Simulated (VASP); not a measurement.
A 70-atom supercell of SiC (4h) holds Si vacancy with a neighbouring C vacancy in charge state -2. It is relaxed twice, once without spin polarisation (closed shell, 0 μB) and once spin-polarised with the total moment held at 2 μB. These are PBE GGA, VASP's PBE PAW potentials (set 64) (plane waves; VASP) values and carry that method's errors. Numerical set-up: PREC = Normal, LREAL = Auto, ISYM = 0, NELECT = 282.0, EDIFF = 1E-5, 400 eV cut-off, 1×1×1 Γ-centred mesh, Gaussian smearing of 0.050 eV, potentials Si C.

The cell is charged, with a uniform compensating background. The supercell is sampled at Γ alone, which is coarse: total energies, pressure and levels can be off, energies of defects by several tenths of an eV.

### Question
Which spin state lies lower, and by how much?

### Answer
The state with 0 μB lies lower, by 0.35 eV.

The cell is a supercell with a defect, built from SiC (4h).
